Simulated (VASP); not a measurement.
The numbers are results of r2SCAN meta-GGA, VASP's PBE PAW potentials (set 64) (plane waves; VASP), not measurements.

The input files of a VASP run:

### KPOINTS
```
Regular mesh
0
Gamma
  6 6 4
```

**POSCAR**
```
CdS
6.7599480
  0.3077887010  -0.5331056424   0.0000000000
  0.3077887010   0.5331056424   0.0000000000
  0.0000000000   0.0000000000   0.9999999871
Cd S
2 2
Cart
  0.3077887010  -0.1777022362   0.5222049642
  0.3077887010   0.1777022362   0.0000154508
  0.3077887010  -0.1777022362   0.8769845379
  0.3077887010   0.1777022362   0.3769845443
```

**INCAR**
```
# general
SYSTEM  = CdS
PREC    = Accurate
ENCUT   = 480
LREAL   = .FALSE.
LASPH   = .TRUE.

# electronic loop
EDIFF   = 1E-7
NELM    = 100
ALGO    = Normal
LMAXMIX = 4
LMIXTAU = .TRUE.

# smearing
ISMEAR  = 0
SIGMA   = 0.05

# functional
METAGGA = R2SCAN

# ions
ISIF    = 2

# output
LWAVE   = .FALSE.
LCHARG  = .FALSE.
```

POTCAR, in this order: Cd S (PBE.64 set). Program: vasp_std.

Output of the run:

### OSZICAR
```
       N       E                     dE             d eps       ncg     rms          rms(c)
DAV:   1     0.185079790916E+03    0.18508E+03   -0.17389E+04  1064   0.144E+03
DAV:   2    -0.559668034880E+02   -0.24105E+03   -0.23607E+03  1164   0.353E+02
DAV:   3    -0.695302086939E+02   -0.13563E+02   -0.13495E+02  1266   0.846E+01
DAV:   4    -0.696792231943E+02   -0.14901E+00   -0.14893E+00  1200   0.878E+00
DAV:   5    -0.696817178032E+02   -0.24946E-02   -0.24945E-02  1290   0.111E+00    0.112E+01
DAV:   6    -0.625863393467E+02    0.70954E+01   -0.74079E+00  1212   0.381E+01    0.121E+01
DAV:   7    -0.601890424142E+02    0.23973E+01   -0.91156E-01  1080   0.981E+00    0.874E+00
DAV:   8    -0.614415875509E+02   -0.12525E+01   -0.72336E-01  1080   0.890E+00    0.118E+00
DAV:   9    -0.583485044614E+02    0.30931E+01   -0.13507E+00  1062   0.834E+00    0.104E+00
DAV:  10    -0.588324956566E+02   -0.48399E+00   -0.18059E-01  1080   0.321E+00    0.705E-01
DAV:  11    -0.588373944025E+02   -0.48987E-02   -0.26263E-03  1308   0.362E-01    0.636E-01
DAV:  12    -0.589925370859E+02   -0.15514E+00   -0.26783E-02  1104   0.105E+00    0.425E-01
DAV:  13    -0.592725433437E+02   -0.28001E+00   -0.29123E-01  1110   0.380E+00    0.308E-01
DAV:  14    -0.592702530264E+02    0.22903E-02   -0.12569E-02  1188   0.777E-01    0.197E-01
DAV:  15    -0.592824303739E+02   -0.12177E-01   -0.28657E-03  1146   0.393E-01    0.930E-02
DAV:  16    -0.592914585621E+02   -0.90282E-02   -0.95373E-03  1082   0.693E-01    0.174E-01
DAV:  17    -0.592911828845E+02    0.27568E-03   -0.83806E-04  1158   0.216E-01    0.125E-01
DAV:  18    -0.592914125565E+02   -0.22967E-03   -0.13430E-03  1140   0.200E-01    0.380E-02
DAV:  19    -0.592914142269E+02   -0.16704E-05   -0.15680E-04  1092   0.122E-01    0.533E-02
DAV:  20    -0.592916378119E+02   -0.22358E-03   -0.13900E-04  1080   0.992E-02    0.346E-02
DAV:  21    -0.592916413156E+02   -0.35038E-05   -0.31433E-06  1290   0.162E-02    0.248E-02
DAV:  22    -0.592916466693E+02   -0.53537E-05   -0.40338E-06  1098   0.185E-02    0.945E-03
DAV:  23    -0.592916473484E+02   -0.67913E-06   -0.64368E-07  1152   0.694E-03    0.468E-03
DAV:  24    -0.592916467577E+02    0.59075E-06   -0.58697E-07  1108   0.509E-03    0.345E-03
DAV:  25    -0.592916465942E+02    0.16343E-06   -0.38810E-07  1054   0.447E-03    0.250E-03
DAV:  26    -0.592916463537E+02    0.24058E-06   -0.73458E-08   702   0.286E-03    0.108E-03
DAV:  27    -0.592916463467E+02    0.69440E-08   -0.42698E-08   696   0.181E-03
   1 F= -.59291646E+02 E0= -.59291646E+02  d E =-.412059E-12
```

OUTCAR:
```
------------------------ aborting loop because EDIFF is reached ----------------------------------------
  FORCE on cell =-STRESS in cart. coord.  units (eV):
  Direction    XX          YY          ZZ          XY          YZ          ZX
  --------------------------------------------------------------------------------------
  Total       -0.2702281     -0.2702280      1.9124656      0.0000000      0.0000000      0.0000000
  in kB       -4.2708570     -4.2708566     30.2258284      0.0000000      0.0000000      0.0000000
  external PRESSURE =       7.2280382 kB  Pullay stress =       0.0000000 kB
  volume of cell :      101.37
      direct lattice vectors                 reciprocal lattice vectors
     2.080635614 -3.603766421  0.000000000     0.240311180 -0.138743731  0.000000000
     2.080635614  3.603766421  0.000000000     0.240311180  0.138743731  0.000000000
     0.000000000  0.000000000  6.759947913     0.000000000  0.000000000  0.147930134
 POSITION                                       TOTAL-FORCE (eV/Angst)
 -----------------------------------------------------------------------------------
      2.08064     -1.20126      3.53008        -0.000000     -0.000000     -1.291482
      2.08064      1.20126      0.00010        -0.000000      0.000000      0.276246
      2.08064     -1.20126      5.92837        -0.000000     -0.000000      0.823751
      2.08064      1.20126      2.54840         0.000000     -0.000000      0.191486
 -----------------------------------------------------------------------------------
    total drift:                               -0.000000      0.000016      0.004119
  FREE ENERGIE OF THE ION-ELECTRON SYSTEM (eV)
  ---------------------------------------------------
  free  energy   TOTEN  =       -59.2916463467 eV

  energy  without entropy=      -59.2916463467  energy(sigma->0) =      -59.29164635
```
(Selected blocks of OUTCAR.)

File OUTCAR:
```
 val. band max:        0.9256166288   @ k =   0.0000   0.0000   0.0000

 cond. band min:       2.4768405600   @ k =   0.0000   0.0000   0.0000


 Fermi energy:         1.1529475234

 k-point     1 :       0.0000    0.0000    0.0000
  band No.  band energies     occupation
      1     -12.0707      2.00000
      2     -11.2874      2.00000
      3      -7.1028      2.00000
      4      -7.0991      2.00000
      5      -7.0991      2.00000
      6      -6.7862      2.00000
      7      -6.7862      2.00000
      8      -6.6464      2.00000
      9      -6.6464      2.00000
     10      -6.4644      2.00000
     11      -6.4644      2.00000
     12      -6.1934      2.00000
     13      -3.5956      2.00000
     14       0.0184      2.00000
     15       0.0184      2.00000
     16       0.8051      2.00000
     17       0.9256      2.00000
     18       0.9256      2.00000
     19       2.4768      0.00000
     20       4.2140      0.00000
     21       7.8283      0.00000
     22       7.8283      0.00000

 k-point     2 :       0.1667    0.0000    0.0000
  band No.  band energies     occupation
      1     -11.9934      2.00000
      2     -11.2395      2.00000
      3      -7.0723      2.00000
      4      -7.0566      2.00000
      5      -7.0275      2.00000
      6      -6.7581      2.00000
      7      -6.7564      2.00000
      8      -6.6555      2.00000
      9      -6.6347      2.00000
     10      -6.4976      2.00000
     11      -6.4553      2.00000
     12      -6.1232      2.00000
     13      -3.4035      2.00000
     14      -0.9105      2.00000
     15      -0.2812      2.00000
     16      -0.1725      2.00000
     17       0.5987      2.00000
     18       0.7653      2.00000
     19       3.5746      0.00000
     20       5.0334      0.00000
     21       7.0258      0.00000
     22       8.1615      0.00000

 k-point     3 :       0.3333    0.0000    0.0000
  band No.  band energies     occupation
      1     -11.8371      2.00000
...
```

The compound is CdS in the wurtzite structure. This cell was strained or had an atom moved on purpose.
